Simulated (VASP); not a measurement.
These are r2SCAN meta-GGA, VASP's PBE PAW potentials (set 64) (plane waves; VASP) values and carry that method's errors.

A VASP calculation is set up with these files.

KPOINTS:
```
Automatic mesh
0
Gamma
8 8 8
0 0 0
```

### INCAR
```
! general
SYSTEM  = FeGe2
PREC    = Accurate
ENCUT   = 400
LREAL   = .False.
LASPH   = .True.

! electronic loop
EDIFF   = 1E-6
NELM    = 100
ALGO    = Normal
LMAXMIX = 4
LMIXTAU = .True.

! smearing
ISMEAR  = 0
SIGMA   = 0.05

! functional
METAGGA = R2SCAN

! spin
ISPIN   = 2

! ions
ISIF    = 2

! output
LWAVE   = .False.
LCHARG  = .False.
LORBIT  = 11
```

POSCAR:
```
FeGe2
1
   -2.9567787038     2.9567787038     2.4502325680
    2.9567787038    -2.9567787038     2.4502325680
    2.9567787038     2.9567787038    -2.4502325680
Fe Ge
2 4
Direct
  0.7500000000   0.7500000000   0.0000000000
  0.2500000000   0.2500000000   0.0000000000
  0.1546844419   0.6546844419   0.8093688838
  0.8453155581   0.3453155581   0.1906311162
  0.6546844419   0.8453155581   0.5000000000
  0.3453155581   0.1546844419   0.5000000000
```

POTCAR, in this order: Fe Ge_d (PBE.64 set). Program: vasp_std. The INCAR's MAGMOM line is left out here: it sets a ferromagnetic start, with 2 μB on each Fe and 0 on each Ge.

The run wrote:

File OUTCAR:
```
 ion  position               nearest neighbor table
   1  0.750  0.750  0.000-   2 2.45   2 2.45   5 2.55   5 2.55   6 2.55   6 2.55   3 2.55   4 2.55
                             4 2.55   3 2.55
   2  0.250  0.250  0.000-   1 2.45   1 2.45   6 2.55   6 2.55   5 2.55   5 2.55   4 2.55   3 2.55
                             4 2.55   3 2.55
   3  0.155  0.655  0.809-   1 2.55   2 2.55   1 2.55   2 2.55   4 2.59
   4  0.845  0.345  0.191-   1 2.55   2 2.55   1 2.55   2 2.55   3 2.59
   5  0.655  0.845  0.500-   2 2.55   1 2.55   1 2.55   2 2.55   6 2.59
   6  0.345  0.155  0.500-   1 2.55   2 2.55   2 2.55   1 2.55   5 2.59
  LATTYP: Found a body centered tetragonal cell.
 ALAT       =     5.9135574076
 C/A-ratio  =     0.8286831087
 Subroutine PRICEL returns:
 Original cell was already a primitive cell.
 Subroutine GETGRP returns: Found 16 space group operations
The static configuration has the point symmetry C_4h.
 The point group associated with its full space group is D_4h.
The dynamic configuration has the point symmetry C_4h.
The overall configuration has the point symmetry C_4h.
 Subroutine INISYM returns: Found 16 space group operations
 Subroutine IBZKPT returns following result:
 Found     59 irreducible k-points:

 Following reciprocal coordinates:
            Coordinates               Weight
...
```

**OSZICAR**
```
       N       E                     dE             d eps       ncg     rms          rms(c)
DAV:   1     0.615004194819E+03    0.61500E+03   -0.28259E+04 12500   0.401E+03
DAV:   2     0.364185434251E+02   -0.57859E+03   -0.55822E+03 10620   0.829E+02
DAV:   3    -0.852006875565E+02   -0.12162E+03   -0.11707E+03 10693   0.232E+02
DAV:   4    -0.937969732143E+02   -0.85963E+01   -0.83927E+01 12600   0.703E+01
DAV:   5    -0.940154770160E+02   -0.21850E+00   -0.21785E+00 12584   0.121E+01    0.221E+01
DAV:   6    -0.102617270470E+03   -0.86018E+01   -0.10981E+02 12722   0.928E+01    0.504E+01
DAV:   7    -0.831715193073E+02    0.19446E+02   -0.57588E+01 12040   0.704E+01    0.530E+00
DAV:   8    -0.835122081271E+02   -0.34069E+00   -0.59968E+00 13418   0.120E+01    0.332E+00
DAV:   9    -0.835428587154E+02   -0.30651E-01   -0.38998E-01 12253   0.520E+00    0.154E+00
DAV:  10    -0.835489896496E+02   -0.61309E-02   -0.69014E-02 13181   0.225E+00    0.455E-01
DAV:  11    -0.835580227599E+02   -0.90331E-02   -0.12681E-02 12971   0.755E-01    0.400E-01
DAV:  12    -0.835586192117E+02   -0.59645E-03   -0.32868E-03 13470   0.315E-01    0.186E-01
DAV:  13    -0.835591599861E+02   -0.54077E-03   -0.15274E-03 13503   0.241E-01    0.108E-01
DAV:  14    -0.835591567854E+02    0.32007E-05   -0.34303E-04 13347   0.113E-01    0.606E-02
DAV:  15    -0.835591764923E+02   -0.19707E-04   -0.14141E-04 14013   0.763E-02    0.324E-02
DAV:  16    -0.835591921018E+02   -0.15610E-04   -0.26690E-05 10412   0.303E-02    0.183E-02
DAV:  17    -0.835591998259E+02   -0.77241E-05   -0.46618E-06  9873   0.126E-02    0.886E-03
DAV:  18    -0.835592023272E+02   -0.25013E-05   -0.23363E-06  7798   0.110E-02    0.271E-03
DAV:  19    -0.835592018285E+02    0.49867E-06   -0.89722E-07  6553   0.585E-03
   1 F= -.83559202E+02 E0= -.83557135E+02  d E =-.413300E-02  mag=     3.1323
```

### OUTCAR
```
------------------------ aborting loop because EDIFF is reached ----------------------------------------
  FORCE on cell =-STRESS in cart. coord.  units (eV):
  Direction    XX          YY          ZZ          XY          YZ          ZX
  --------------------------------------------------------------------------------------
  Total       -0.3797306     -0.3797306     -0.2167045      0.0000000     -0.0000000      0.0000000
  in kB       -7.1003740     -7.1003740     -4.0520388      0.0000000     -0.0000000      0.0000000
  external PRESSURE =      -6.0842623 kB  Pullay stress =       0.0000000 kB
  volume of cell :       85.69
      direct lattice vectors                 reciprocal lattice vectors
    -2.956778704  2.956778704  2.450232568     0.000000000  0.169102950  0.204062262
     2.956778704 -2.956778704  2.450232568     0.169102950  0.000000000  0.204062262
     2.956778704  2.956778704 -2.450232568     0.169102950  0.169102950  0.000000000
 POSITION                                       TOTAL-FORCE (eV/Angst)
 -----------------------------------------------------------------------------------
      0.00000      0.00000      3.67535         0.000000      0.000000     -0.000000
      0.00000      0.00000      1.22512         0.000000      0.000000     -0.000000
      3.87151      0.91474      0.00000         0.044468      0.044468     -0.000000
     -0.91474      2.04204      2.45023        -0.044468     -0.044468      0.000000
      2.04204      0.91474      2.45023        -0.044468      0.044468     -0.000000
      0.91474      2.04204      0.00000         0.044468     -0.044468      0.000000
 -----------------------------------------------------------------------------------
    total drift:                                0.000000      0.000000     -0.000000
  FREE ENERGIE OF THE ION-ELECTRON SYSTEM (eV)
  ---------------------------------------------------
  free  energy   TOTEN  =       -83.5592018285 eV

  energy  without entropy=      -83.5550688310  energy(sigma->0) =      -83.55713533

 total charge

# of ion       s       p       d       tot
------------------------------------------
    1        0.425   0.549   6.389   7.363
    2        0.425   0.549   6.389   7.363
    3        1.144   1.140  10.067  12.352
    4        1.144   1.140  10.067  12.352
    5        1.144   1.140  10.067  12.352
    6        1.144   1.140  10.067  12.352
--------------------------------------------------
tot          5.428   5.660  53.047  64.134

 magnetization (x)

# of ion       s       p       d       tot
------------------------------------------
    1        0.013   0.001   1.865   1.880
    2        0.013   0.001   1.865   1.880
    3       -0.001  -0.095  -0.006  -0.102
    4       -0.001  -0.095  -0.006  -0.102
    5       -0.001  -0.095  -0.006  -0.102
    6       -0.001  -0.095  -0.006  -0.102
--------------------------------------------------
tot          0.023  -0.378   3.705   3.350
```
(Selected blocks of OUTCAR.)

The Fe moments are parallel in this run. Real FeGe2 orders antiferromagnetically at low temperature, so these values are for the ferromagnetic order, not for the observed one.

The structure comes from a computed database's FeGe2 entry (I4/mcm); how it stands against other phases isn't given here. It was relaxed beforehand, but it isn't at the minimum for this run's settings and magnetic order: forces of about 0.06 eV/Å on the Ge atoms and a pressure of about -6 kB remain.
